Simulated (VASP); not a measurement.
These are PBE GGA, VASP's PBE PAW potentials (set 64) (plane waves; VASP) values and carry that method's errors.

The input files of a VASP run:

File POSCAR:
```
Cu3Au
1
    3.8250000000     0.0000000000     0.0000000000
    0.0000000000     3.8250000000     0.0000000000
    0.0000000000     0.0000000000     3.8250000000
Cu Au
3 1
Direct
  0.0000000000   0.5000000000   0.5000000000
  0.5000000000   0.0000000000   0.5000000000
  0.5000000000   0.5000000000   0.0000000000
  0.0000000000   0.0000000000   0.0000000000
```

**INCAR**
```
LWAVE  =  .FALSE.
AMIX  =  0.1
ENCUT  =  400   ! plane-wave cut-off (eV)
SYSTEM  =  Cu3Au
IMIX  =  4
LASPH  =  .TRUE.   ! aspherical one-centre terms
LREAL  =  .FALSE.
ISMEAR  =  1   ! Methfessel-Paxton
LMAXMIX  =  6   ! l cut-off of mixed one-centre charges
GGA  =  PE
LCHARG  =  .FALSE.
NELM  =  100   ! most electronic steps
ALGO  =  Normal   ! blocked Davidson
SIGMA  =  0.1   ! width (eV)
BMIX  =  1.0
ISIF  =  2   ! forces and stress, cell fixed
EDIFF  =  1E-6
PREC  =  Accurate
```

KPOINTS:
```
Automatic mesh
0
Gamma
7 7 7
0 0 0
```

POTCAR, in this order: Cu Au (PBE.64 set). Program: vasp_std.

Output of the run:

OSZICAR:
```
       N       E                     dE             d eps       ncg     rms          rms(c)
DAV:   1     0.328189236245E+03    0.32819E+03   -0.17373E+04  1072   0.223E+03
DAV:   2     0.144794298161E+02   -0.31371E+03   -0.30560E+03  1046   0.407E+02
DAV:   3    -0.161061878128E+02   -0.30586E+02   -0.29190E+02  1316   0.163E+02
DAV:   4    -0.171271661247E+02   -0.10210E+01   -0.10052E+01  1424   0.317E+01
DAV:   5    -0.171414822864E+02   -0.14316E-01   -0.14305E-01  1470   0.307E+00    0.146E+01
DAV:   6    -0.155252780055E+02    0.16162E+01   -0.21735E+00  1214   0.315E+01    0.929E+00
DAV:   7    -0.147003769457E+02    0.82490E+00   -0.25498E+00  1298   0.281E+01    0.496E+00
DAV:   8    -0.146042879514E+02    0.96089E-01   -0.38399E-01  1474   0.688E+00    0.425E+00
DAV:   9    -0.146444379176E+02   -0.40150E-01   -0.56751E-01  1596   0.165E+01    0.256E+00
DAV:  10    -0.145617186290E+02    0.82719E-01   -0.35500E-01  1636   0.120E+01    0.285E-01
DAV:  11    -0.145645108653E+02   -0.27922E-02   -0.49581E-02  1588   0.281E+00    0.269E-01
DAV:  12    -0.145626534432E+02    0.18574E-02   -0.14925E-02  1630   0.289E+00    0.278E-01
DAV:  13    -0.145622640062E+02    0.38944E-03   -0.25303E-03  1432   0.649E-01    0.433E-02
DAV:  14    -0.145622739238E+02   -0.99176E-05   -0.19156E-04  1302   0.144E-01    0.202E-02
DAV:  15    -0.145622785720E+02   -0.46483E-05   -0.27898E-05  1324   0.714E-02    0.333E-02
DAV:  16    -0.145622706610E+02    0.79110E-05   -0.27938E-05  1632   0.110E-01    0.161E-02
DAV:  17    -0.145622699971E+02    0.66393E-06   -0.87896E-06  1170   0.315E-02
   1 F= -.14562270E+02 E0= -.14561537E+02  d E =-.220033E-02
```

**OUTCAR**
```
------------------------ aborting loop because EDIFF is reached ----------------------------------------
  FORCE on cell =-STRESS in cart. coord.  units (eV):
  Direction    XX          YY          ZZ          XY          YZ          ZX
  --------------------------------------------------------------------------------------
  Total       -1.6590640     -1.6590640     -1.6590640     -0.0000000     -0.0000000      0.0000000
  in kB      -47.4984474    -47.4984474    -47.4984474     -0.0000000     -0.0000000      0.0000000
  external PRESSURE =     -47.4984474 kB  Pullay stress =       0.0000000 kB
  volume of cell :       55.96
      direct lattice vectors                 reciprocal lattice vectors
     3.825000000  0.000000000  0.000000000     0.261437908  0.000000000  0.000000000
     0.000000000  3.825000000  0.000000000     0.000000000  0.261437908  0.000000000
     0.000000000  0.000000000  3.825000000     0.000000000  0.000000000  0.261437908
  FREE ENERGIE OF THE ION-ELECTRON SYSTEM (eV)
  ---------------------------------------------------
  free  energy   TOTEN  =       -14.5622699971 eV

  energy  without entropy=      -14.5600696651  energy(sigma->0) =      -14.56153655
```
(Selected blocks of OUTCAR.)

The compound is Cu3Au in the L1_2 structure. The cell was not relaxed at this level. The run is one of a series of settings (AMIX = 0.1, BMIX = 1.0, IMIX = 4 against the base run), some of them coarse on purpose.
